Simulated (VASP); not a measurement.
All values below come from PBEsol GGA, VASP's PBE PAW potentials (set 64) (plane waves; VASP 6.6.1).

A VASP calculation is set up with these files.

### INCAR
```
ALGO = Normal
EDIFF = 1E-6
EDIFFG = -0.02
ENCUT = 500
GGA = PS
IBRION = 2
ISIF = 3
ISMEAR = 0
LASPH = .TRUE.
LCHARG = .FALSE.
LMAXMIX = 4
LREAL = .FALSE.
LWAVE = .FALSE.
NELM = 100
NSW = 40
PREC = Accurate
SIGMA = 0.05
SYSTEM = TlBr
```

POSCAR:
```
TlBr
1.0
  3.9104677491   0.0000000000   0.0000000000
  0.0000000000   3.9104677491   0.0000000000
  0.0000000000   0.0000000000   3.9104677491
Tl Br
1 1
direct
  0.0000000000   0.0000000000   0.0000000000
  0.5000000000   0.5000000000   0.5000000000
```

KPOINTS:
```
K-points
0
gamma
  7 7 7
```

POTCAR, in this order: Tl_d Br (PBE.64 set). Program: vasp_std.

Output

### OUTCAR
```
 ion  position               nearest neighbor table
   1  0.000  0.000  0.000-   2 3.39   2 3.39   2 3.39   2 3.39   2 3.39   2 3.39   2 3.39   2 3.39
  LATTYP: Found a simple cubic cell.
 ALAT       =     3.9104677491
 Subroutine PRICEL returns:
 Original cell was already a primitive cell.
 Subroutine GETGRP returns: Found 48 space group operations
The static configuration has the point symmetry O_h .
The dynamic configuration has the point symmetry O_h .
 Subroutine INISYM returns: Found 48 space group operations
 Subroutine IBZKPT returns following result:
 Found     20 irreducible k-points:

 Following reciprocal coordinates:
            Coordinates               Weight
  0.000000  0.000000  0.000000      1.000000
  0.142857  0.000000  0.000000      6.000000
  0.285714  0.000000  0.000000      6.000000
  0.428571  0.000000  0.000000      6.000000
  0.142857  0.142857  0.000000     12.000000
  0.285714  0.142857  0.000000     24.000000
  0.428571  0.142857  0.000000     24.000000
  0.285714  0.285714  0.000000     12.000000
  0.428571  0.285714  0.000000     24.000000
  0.428571  0.428571  0.000000     12.000000
  0.142857  0.142857  0.142857      8.000000
  0.285714  0.142857  0.142857     24.000000
  0.428571  0.142857  0.142857     24.000000
  0.285714  0.285714  0.142857     24.000000
  0.428571  0.285714  0.142857     48.000000
  0.428571  0.428571  0.142857     24.000000
  0.285714  0.285714  0.285714      8.000000
  0.428571  0.285714  0.285714     24.000000
  0.428571  0.428571  0.285714     24.000000
  0.428571  0.428571  0.428571      8.000000
   k-points           NKPTS =     20   k-points in BZ     NKDIM =     20   number of bands    NBANDS=     14
   number of dos      NEDOS =    301   number of ions     NIONS =      2
   total plane-waves  NPLWV =  27000
   dimension x,y,z NGX =    30 NGY =   30 NGZ =   30
   dimension x,y,z NGXF=    60 NGYF=   60 NGZF=   60
...
```

File OSZICAR:
```
       N       E                     dE             d eps       ncg     rms          rms(c)
DAV:   1     0.947729640046E+02    0.94773E+02   -0.98011E+03   584   0.121E+03
DAV:   2    -0.280549380046E+01   -0.97578E+02   -0.94968E+02   734   0.250E+02
DAV:   3    -0.622178969478E+01   -0.34163E+01   -0.34124E+01   602   0.415E+01
DAV:   4    -0.623924987855E+01   -0.17460E-01   -0.17460E-01   650   0.362E+00
DAV:   5    -0.623941914827E+01   -0.16927E-03   -0.16927E-03   620   0.346E-01    0.323E+00
DAV:   6    -0.605073138814E+01    0.18869E+00   -0.34341E-01   614   0.354E+00    0.188E+00
DAV:   7    -0.603220566843E+01    0.18526E-01   -0.10855E-01   590   0.173E+00    0.925E-01
DAV:   8    -0.603185510336E+01    0.35057E-03   -0.13249E-02   596   0.882E-01    0.144E-01
DAV:   9    -0.603163712582E+01    0.21798E-03   -0.10917E-03   668   0.223E-01    0.570E-02
DAV:  10    -0.603169771373E+01   -0.60588E-04   -0.18791E-04   578   0.824E-02    0.169E-02
DAV:  11    -0.603169111079E+01    0.66029E-05   -0.31246E-05   596   0.415E-02    0.472E-03
DAV:  12    -0.603169150441E+01   -0.39362E-06   -0.22675E-06   574   0.112E-02
   1 F= -.60316915E+01 E0= -.60316915E+01  d E =-.603169E+01
```

### OUTCAR
```
------------------------ aborting loop because EDIFF is reached ----------------------------------------
  FORCE on cell =-STRESS in cart. coord.  units (eV):
  Direction    XX          YY          ZZ          XY          YZ          ZX
  --------------------------------------------------------------------------------------
  Total        0.0198267      0.0198267      0.0198267     -0.0000000     -0.0000000     -0.0000000
  in kB        0.5312214      0.5312214      0.5312214     -0.0000000     -0.0000000     -0.0000000
  external PRESSURE =       0.5312214 kB  Pullay stress =       0.0000000 kB
  volume of cell :       59.80
      direct lattice vectors                 reciprocal lattice vectors
     3.910467749  0.000000000  0.000000000     0.255723884  0.000000000  0.000000000
     0.000000000  3.910467749  0.000000000     0.000000000  0.255723884  0.000000000
     0.000000000  0.000000000  3.910467749     0.000000000  0.000000000  0.255723884
  FREE ENERGIE OF THE ION-ELECTRON SYSTEM (eV)
  ---------------------------------------------------
  free  energy   TOTEN  =        -6.0316915044 eV

  energy  without entropy=       -6.0316915044  energy(sigma->0) =       -6.03169150

 reached required accuracy - stopping structural energy minimisation
```
(Selected blocks of OUTCAR.)

The compound is TlBr in the CsCl type structure. It was relaxed first, which changed the volume by -6 %.
